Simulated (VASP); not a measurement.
**Which face does Zn expose?**

Which face of Zn is cheapest, and which holds its electrons hardest?

Program: VASP 6.6.1. Level of theory: PBE; plane waves and PAW (Zn). Results are calculated unless marked as measured.

## 1. Set-up

Symmetry: P6_3/mmc, No. 194, hexagonal system. Conventional cell: a = 2.660 Å, b = 2.660 Å, c = 4.937 Å, α = 90.00°, β = 90.00°, γ = 120.00°. Nearest to Zn lie 12 Zn at 2.66 to 2.91 Å.

## 2. The bulk reference, job relaxation, k-mesh 17×17×8

The bulk crystal is relaxed first, so that the slabs are cut at this functional's lattice.

INCAR reads:

```
SYSTEM = Zn
PREC = Accurate
ENCUT = 420
EDIFF = 1E-06
NELM = 120
ISMEAR = 1
SIGMA = 0.15
LREAL = .FALSE.
ALGO = Normal
GGA = PE
NBANDS = 18
LORBIT = 11
LWAVE = .FALSE.
LCHARG = .FALSE.
KPAR = 4
IBRION = 2
NSW = 30
ISIF = 3
EDIFFG = -0.01
POTIM = 0.4
```

POSCAR reads:

```
Zn
1.0
    2.6600000000      0.0000000000      0.0000000000
   -1.3300000000      2.3036275741      0.0000000000
    0.0000000000      0.0000000000      4.9369600000
Zn
2
Direct
    0.0000000000      0.0000000000      0.0000000000
    0.3333333333      0.6666666667      0.5000000000
```

KPOINTS reads:

```
Automatic mesh
0
Gamma
17 17 8
0 0 0
```

Potentials, in the order of the species: Zn (PBE family, release 64).

Command:

```sh
$ mpirun -np 4 vasp_std
```

What it wrote:

```text
[banner, memory and clock lines left out]
running    4 mpi-ranks, on    1 nodes
 distrk:  each k-point on    1 cores,    4 groups
 distr:  one band on    1 cores,    1 groups

 POSCAR found type information on POSCAR Zn
 POSCAR found :  1 types and       2 ions
 LDA part: xc-table for (Slater+PW92), standard interpolation
 POSCAR, INCAR and KPOINTS ok, starting setup
 FFT: planning ... GRIDC
 FFT: planning ... GRID_SOFT
 FFT: planning ... GRID
 WAVECAR not read
 entering main loop
       N       E                     dE             d eps       ncg     rms          rms(c)
DAV:   1     0.998626717720E+02    0.99863E+02   -0.11196E+04  6084   0.187E+03
DAV:   2     0.140920994772E+01   -0.98453E+02   -0.95690E+02  5998   0.276E+02
DAV:   3    -0.239714678425E+01   -0.38064E+01   -0.37935E+01  6712   0.632E+01
DAV:   4    -0.241657618806E+01   -0.19429E-01   -0.19425E-01  6516   0.468E+00
DAV:   5    -0.241660198453E+01   -0.25796E-04   -0.25796E-04  6444   0.148E-01    0.402E+00
DAV:   6    -0.221772699580E+01    0.19887E+00   -0.85391E-01  6412   0.196E+01    0.302E+00
DAV:   7    -0.220836416367E+01    0.93628E-02   -0.28010E-02  7498   0.289E+00    0.156E+00
DAV:   8    -0.220374422143E+01    0.46199E-02   -0.17852E-03  7910   0.651E-01    0.469E-02
DAV:   9    -0.220375098371E+01   -0.67623E-05   -0.23833E-04  8002   0.205E-01    0.348E-02
DAV:  10    -0.220375413738E+01   -0.31537E-05   -0.23056E-05  6162   0.582E-02    0.286E-03
DAV:  11    -0.220375392474E+01    0.21265E-06   -0.96568E-08  3444   0.365E-03
   1 F= -.22037539E+01 E0= -.22034800E+01  d E =-.220375E+01
 curvature:   0.00 expect dE= 0.000E+00 dE for cont linesearch  0.000E+00
 trial: gam= 0.00000 g(F)=  0.359E-47 g(S)=  0.282E-04 ort = 0.000E+00 (trialstep = 0.100E+01)
 search vector abs. value=  0.282E-04
 bond charge predicted
       N       E                     dE             d eps       ncg     rms          rms(c)
DAV:   1    -0.220391322061E+01   -0.15908E-03   -0.25114E-03  6708   0.505E-01    0.752E-02
DAV:   2    -0.220382242675E+01    0.90794E-04   -0.17514E-04  7624   0.261E-01    0.411E-02
DAV:   3    -0.220378565407E+01    0.36773E-04   -0.23095E-05  7922   0.766E-02    0.153E-02
DAV:   4    -0.220378062899E+01    0.50251E-05   -0.71274E-06  7158   0.386E-02    0.290E-03
DAV:   5    -0.220378076787E+01   -0.13889E-06   -0.16568E-06  3534   0.163E-02
   2 F= -.22037808E+01 E0= -.22035169E+01  d E =-.268431E-04
[...]
3 F= -.22037994E+01 E0= -.22035700E+01  d E =-.454725E-04
[...]
4 F= -.22039002E+01 E0= -.22037730E+01  d E =-.146245E-03
[...]
5 F= -.22037130E+01 E0= -.22038547E+01  d E =0.408954E-04
 curvature:  -6.97 expect dE=-0.674E-03 dE for cont linesearch -0.652E-03
 ZBRENT: bracketing found
 ZBRENT: interpolating
 opt :  12.5366  next Energy=    -2.203919 (dE=-0.166E-03)
 bond charge predicted
       N       E                     dE             d eps       ncg     rms          rms(c)
DAV:   1    -0.221500529173E+01   -0.11292E-01   -0.21114E-01  6690   0.456E+00    0.686E-01
DAV:   2    -0.220729919121E+01    0.77061E-02   -0.14253E-02  7530   0.233E+00    0.377E-01
DAV:   3    -0.220425851560E+01    0.30407E-02   -0.20356E-03  7954   0.714E-01    0.138E-01
DAV:   4    -0.220391295237E+01    0.34556E-03   -0.65377E-04  7778   0.349E-01    0.277E-02
DAV:   5    -0.220391787004E+01   -0.49177E-05   -0.98981E-05  6360   0.128E-01    0.104E-02
DAV:   6    -0.220391631029E+01    0.15598E-05   -0.12443E-05  6156   0.642E-02    0.193E-03
DAV:   7    -0.220391620679E+01    0.10350E-06   -0.31023E-07  3054   0.918E-03
   6 F= -.22039162E+01 E0= -.22038518E+01  d E =-.162282E-03
 curvature:  -0.21 expect dE=-0.861E-07 dE for cont linesearch -0.247E-07
 trial: gam=-0.05035 g(F)=  0.720E-47 g(S)=  0.418E-06 ort = 0.184E-05 (trialstep = 0.331E+01)
 search vector abs. value=  0.305E-06
 reached required accuracy - stopping structural energy minimisation
```

Run time: 26 s. Hardware: 4 MPI ranks of Intel Xeon 6975P-C (Granite Rapids), shared host; peak memory 0.75 GiB; 99 s of CPU time.

Lines that name or quote the potential files are left out of all logs, and their timing lines are given in words.

From OUTCAR (step 2):

```text
ion  position               nearest neighbor table
   1  0.000  0.000  0.000-   2 2.91   2 2.91   2 2.91   2 2.91   2 2.91   2 2.91
   2  0.333  0.667  0.500-   1 2.91   1 2.91   1 2.91   1 2.91   1 2.91   1 2.91

  LATTYP: Found a hexagonal cell.
 ALAT       =     2.6600000000
 C/A-ratio  =     1.8560000000

 Subroutine GETGRP returns: Found 24 space group operations
 (whereof 12 operations were pure point group operations)

The static configuration has the point symmetry D_3h.
 The point group associated with its full space group is D_6h.

 Found    165 irreducible k-points:

   k-points           NKPTS =    165   k-points in BZ     NKDIM =    165   number of bands    NBANDS=     18

   dimension x,y,z NGX =    18 NGY =   18 NGZ =   36
   dimension x,y,z NGXF=    36 NGYF=   36 NGZF=   72

   ENCUT  =  420.0 eV  30.87 Ry    5.56 a.u.   4.44  4.44  8.25*2*pi/ulx,y,z

   NELECT =      24.0000    total number of electrons

 k-points in reciprocal lattice and weights: Automatic mesh
   0.00000000  0.00000000  0.00000000       0.000
   0.05882353 -0.00000000  0.00000000       0.003
   0.11764706 -0.00000000  0.00000000       0.003
   0.17647059 -0.00000000  0.00000000       0.003
   0.23529412 -0.00000000  0.00000000       0.003
   0.29411765 -0.00000000  0.00000000       0.003
   0.35294118 -0.00000000  0.00000000       0.003
   0.41176471 -0.00000000  0.00000000       0.003
   0.47058824 -0.00000000  0.00000000       0.003
[...]
0.29411765  0.29411765  0.50000000       0.003
   0.35294118  0.29411765  0.50000000       0.003

 average (electrostatic) potential at core
       1 -36.9025       2 -36.9025

 E-fermi :   3.0795

 k-point     1 :       0.0000    0.0000    0.0000
  band No.  band energies     occupation
    ...
      9      -4.1753      2.00000
     10      -3.9775      2.00000
     11      -3.9775      2.00000
     12      -0.5670      2.00000
     13      -0.0343      2.00000
     14      16.4012      0.00000
     15      20.1086      0.00000
     16      20.8099      0.00000
     17      20.8099      0.00000
     18      22.4336      0.00000

 k-point     2 :       0.0588   -0.0000    0.0000
  band No.  band energies     occupation
    ...
      9      -4.1849      2.00000
     10      -4.0376      2.00000
     11      -3.9768      2.00000
     12      -0.4011      2.00000
     13       0.0193      2.00000
     14      16.5141      0.00000
     15      18.8688      0.00000
     16      19.8118      0.00000
     17      20.1131      0.00000
     18      21.4440      0.00000

 k-point     3 :       0.1176   -0.0000    0.0000
  band No.  band energies     occupation
    ...
      9      -4.2108      2.00000
     10      -4.1615      2.00000
     11      -3.9753      2.00000
     12       0.0625      2.00000
     13       0.1886      2.00000
     14      16.0622      0.00000
     15      16.8372      0.00000
     16      18.3980      0.00000
     17      19.8726      0.00000
     18      20.6178      0.00000

  Total       -0.0032534     -0.0032534      0.0007160      0.0000000      0.0000000     -0.0000000
  in kB       -0.1717492     -0.1717492      0.0378001      0.0000000      0.0000000     -0.0000000
  external PRESSURE =      -0.1018994 kB  Pullay stress =       0.0000000 kB

  energy-cutoff  :      420.00
  volume of cell :       30.35
      direct lattice vectors                 reciprocal lattice vectors
     2.653058765  0.000000000  0.000000000     0.376923426  0.217616842 -0.000000000
    -1.326529382  2.297616288 -0.000000000     0.000000000  0.435233683 -0.000000000
     0.000000000  0.000000000  4.978836701     0.000000000  0.000000000  0.200850130

 POSITION                                       TOTAL-FORCE (eV/Angst)
 -----------------------------------------------------------------------------------
      0.00000      0.00000      4.97884        -0.000000      0.000000     -0.000000
     -0.00000      1.53174      2.48942         0.000000     -0.000000      0.000000
 -----------------------------------------------------------------------------------
    total drift:                                0.000000     -0.000000     -0.000000

  FREE ENERGIE OF THE ION-ELECTRON SYSTEM (eV)
  ---------------------------------------------------
  free  energy   TOTEN  =        -2.2039162068 eV

  energy  without entropy=       -2.2037229756  energy(sigma->0) =       -2.20385180

 reached required accuracy - stopping structural energy minimisation

 total charge
# of ion       s       p       d       tot
------------------------------------------
    1        0.596   0.448   9.721  10.765
    2        0.596   0.448   9.721  10.765
--------------------------------------------------
tot          1.192   0.897  19.441  21.530

[... 3 further parts left out ...]
```

The run keeps the 24 symmetry operations of its start, so it cannot find a distortion of lower symmetry.

Step by step:

```tsv
step	energy less that of the first step (eV)	largest force (eV/Å)	pressure (GPa)	volume (Å³)
1	0.0000	0.0000	0.02	30.25
2	0.0000	0.0000	-0.10	30.26
3	0.0000	0.0000	0.05	30.28
4	-0.0001	0.0000	0.09	30.33
5	0.0000	0.0000	0.00	30.42
6	-0.0002	0.0000	-0.01	30.35
```

```tsv
conventional cell, symmetrised	before	after	change
a (Å)	2.660	2.653	-0.3 %
b (Å)	2.660	2.653	-0.3 %
c (Å)	4.937	4.979	+0.8 %
volume (Å³/atom)	15.13	15.17	+0.3 %
```

The relaxed structure:

```xyz
2
Lattice="2.6531 0.0000 0.0000 -1.3265 2.2976 0.0000 0.0000 0.0000 4.9788" Properties=species:S:1:pos:R:3 pbc="T T T"
Zn    0.0000    0.0000    0.0000
Zn    0.0000    1.5317    2.4894
```

Numbers from this step:

| Quantity | Value |
| --- | --- |
| electronic cycles | 42 |
| electrons | 24 |
| free energy (TOTEN) | -2.204 eV |
| energy at zero smearing | -2.204 eV |
| Fermi energy | 3.079 eV |
| metallic | yes |

The run ended after 6 ionic steps, 0.000 eV below its first step, once forces and stress met EDIFFG = -0.01.

Energy at zero smearing: -2.20385 eV.

## 3. The bulk reference, job self-consistent run, k-mesh 20×20×10

INCAR reads:

```
SYSTEM = Zn
PREC = Normal
ENCUT = 320
EDIFF = 1E-06
NELM = 120
ISMEAR = 1
SIGMA = 0.15
LREAL = .FALSE.
ALGO = Fast
GGA = PE
NBANDS = 18
LORBIT = 11
LWAVE = .FALSE.
LCHARG = .FALSE.
KPAR = 4
```

POSCAR reads:

```
Zn
1.0
    2.6530587650      0.0000000000      0.0000000000
   -1.3265293825      2.2976162882      0.0000000000
    0.0000000000      0.0000000000      4.9788367010
Zn
2
Direct
    0.0000000000      0.0000000000      0.0000000000
    0.3333333333      0.6666666667      0.5000000000
```

KPOINTS reads:

```
Automatic mesh
0
Gamma
20 20 10
0 0 0
```

Command:

```sh
$ mpirun -np 4 vasp_std
```

What it wrote:

```text
[... set-up lines as in an earlier step ...]
 entering main loop
       N       E                     dE             d eps       ncg     rms          rms(c)
DAV:   1     0.869022655453E+02    0.86902E+02   -0.95247E+03  9896   0.155E+03
DAV:   2     0.677399257693E+00   -0.86225E+02   -0.83980E+02  9578   0.244E+02
DAV:   3    -0.240523050682E+01   -0.30826E+01   -0.30747E+01 10884   0.545E+01
DAV:   4    -0.241806454879E+01   -0.12834E-01   -0.12832E-01 10368   0.367E+00
DAV:   5    -0.241808093518E+01   -0.16386E-04   -0.16386E-04 10336   0.113E-01    0.403E+00
RMM:   6    -0.222793564811E+01    0.19015E+00   -0.75296E-01 10689   0.105E+01    0.309E+00
RMM:   7    -0.221877980140E+01    0.91558E-02   -0.20778E-02 11090   0.206E+00    0.154E+00
RMM:   8    -0.221332960646E+01    0.54502E-02   -0.52941E-03 10588   0.638E-01    0.986E-02
RMM:   9    -0.221333192904E+01   -0.23226E-05   -0.13646E-03 11363   0.524E-01    0.916E-02
RMM:  10    -0.221329064640E+01    0.41283E-04   -0.20089E-04 11173   0.152E-01    0.361E-03
RMM:  11    -0.221329234256E+01   -0.16962E-05   -0.12971E-05 11051   0.356E-02    0.508E-03
RMM:  12    -0.221329241097E+01   -0.68408E-07   -0.16995E-06  6819   0.159E-02
   1 F= -.22132924E+01 E0= -.22133943E+01  d E =0.305617E-03
```

Wall time 5 s (4 MPI ranks); peak memory 0.59 GiB; 18 s of CPU time.

Parts of OUTCAR (step 3):

```text
  LATTYP: Found a hexagonal cell.
 ALAT       =     2.6530587650
 C/A-ratio  =     1.8766401886

 Found    264 irreducible k-points:

   k-points           NKPTS =    264   k-points in BZ     NKDIM =    264   number of bands    NBANDS=     18

   dimension x,y,z NGX =    12 NGY =   12 NGZ =   24
   dimension x,y,z NGXF=    24 NGYF=   24 NGZF=   48

   ENCUT  =  320.0 eV  23.52 Ry    4.85 a.u.   3.87  3.87  7.26*2*pi/ulx,y,z

   NELECT =      24.0000    total number of electrons

 E-fermi :   3.1063

 k-point     1 :       0.0000    0.0000    0.0000
  band No.  band energies     occupation
    ...
      9      -4.1516      2.00000
     10      -3.9534      2.00000
     11      -3.9533      2.00000
     12      -0.5656      2.00000
     13      -0.0290      2.00000
     14      16.4000      0.00000
     15      20.1378      0.00000
     16      20.8100      0.00000
     17      20.8101      0.00000
     18      22.4802      0.00000

 k-point     2 :       0.0500   -0.0000    0.0000
  band No.  band energies     occupation
    ...
      9      -4.1586      2.00000
     10      -3.9978      2.00000
     11      -3.9526      2.00000
     12      -0.4447      2.00000
     13       0.0094      2.00000
     14      16.4818      0.00000
     15      19.2736      0.00000
     16      20.0219      0.00000
     17      20.1549      0.00000
     18      21.5653      0.00000

  Total        0.0108609      0.0108609      0.1988108      0.0000000     -0.0000000      0.0000000
  in kB        0.5733554      0.5733554     10.4953806      0.0000000     -0.0000000      0.0000000
  external PRESSURE =       3.8806971 kB  Pullay stress =       0.0000000 kB

  energy-cutoff  :      320.00
  volume of cell :       30.35
      direct lattice vectors                 reciprocal lattice vectors
     2.653058765  0.000000000  0.000000000     0.376923426  0.217616842  0.000000000
    -1.326529382  2.297616288  0.000000000     0.000000000  0.435233683  0.000000000
     0.000000000  0.000000000  4.978836701     0.000000000  0.000000000  0.200850130

 POSITION                                       TOTAL-FORCE (eV/Angst)
 -----------------------------------------------------------------------------------
      0.00000      0.00000      0.00000        -0.000000      0.000000      0.000000
     -0.00000      1.53174      2.48942         0.000000      0.000000      0.000000
 -----------------------------------------------------------------------------------
    total drift:                                0.000000     -0.000000     -0.000000

  FREE ENERGIE OF THE ION-ELECTRON SYSTEM (eV)
  ---------------------------------------------------
  free  energy   TOTEN  =        -2.2132924110 eV

  energy  without entropy=       -2.2135980276  energy(sigma->0) =       -2.21339428

 total charge
# of ion       s       p       d       tot
------------------------------------------
    1        0.596   0.448   9.714  10.759
    2        0.596   0.448   9.714  10.759
--------------------------------------------------
tot          1.193   0.897  19.428  21.518

[... 2 parts as in an earlier step ...]

[... 7 further parts left out ...]
```

This step gave:

| Property | Result |
| --- | --- |
| electronic cycles | 12 |
| free energy (TOTEN) | -2.213 eV |
| energy at zero smearing | -2.213 eV |
| Fermi energy | 3.106 eV |

Energy at zero smearing: -2.21339 eV.

The run ends at a pressure of 0.39 GPa.

[end of part 1 of 3]

[Lines on the potential files, build, host, timing and source positions are cut from VASP's logs without a mark.]

[Logs are printed without paths, hosts, clocks, repeated set-up lines and the standing remarks that a program may print on its own settings, such as how far it seeks lower states.]

[Hosts, paths, dates, database ids (printed as entryN), source tags and the programs' standing remarks are cut or masked in the printed files.]

[Runs that stopped without an error message from VASP are left out.]

[In band tables of VASP the shares of atoms and orbitals are scaled to a sum of 1 inside the atoms' spheres.]
